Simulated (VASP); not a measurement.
Input for VASP

File KPOINTS:
```
Automatic mesh
0
Gamma
5 5 5
0 0 0
```

INCAR:
```
SYSTEM = Mg2Ge
PREC = Accurate
ENCUT = 400
EDIFF = 1E-6
NELM = 100
ALGO = Normal
LREAL = .FALSE.
LASPH = .TRUE.
ISMEAR = 0
SIGMA = 0.05
GGA = PE
LMAXMIX = 4
LWAVE = .FALSE.
LCHARG = .FALSE.
ISIF = 2
IBRION = 0
NSW = 3
TEBEG = 300
```

POSCAR:
```
Mg2Ge
1
    0.0000000000     3.1950000000     3.1950000000
    3.1950000000     0.0000000000     3.1950000000
    3.1950000000     3.1950000000     0.0000000000
Mg Ge
2 1
Direct
  0.2500000000   0.2500000000   0.2500000000
  0.7500000000   0.7500000000   0.7500000000
  0.0000000000   0.0000000000   0.0000000000
```

POTCAR, in this order: Mg Ge_d (PBE.64 set). Program: vasp_std.

Output of the run:

Read input and log: which fault does this run have?
A. the lattice vectors form a left-handed set
B. ALGO = VeryFast starts from random orbitals with almost no delay (NELMDL = -1)
C. molecular dynamics (IBRION = 0) was asked for without POTIM
D. NELM is too small, so the electronic loop ends before EDIFF is met

C, molecular dynamics (IBRION = 0) was asked for without POTIM. VASP stops with an error: Fatal error! IBRION=0, but no entry for POTIM on file INCAR. MUST be specified! ----> I REFUSE TO CONTINUE WITH THIS SICK JOB ... BYE!!! <----

To mend it, set POTIM to the time step in fs (1 to 2 fs suits most solids). The plain static run on this cell (PBE GGA, plane waves, VASP's PBE PAW potentials (set 64)) converges, and its OSZICAR ends with
```
   1 F= -.82950000E+01 E0= -.82950000E+01  d E =-.258851E-09
```

The compound is Mg2Ge in the antifluorite structure. The cell was not relaxed at this level.
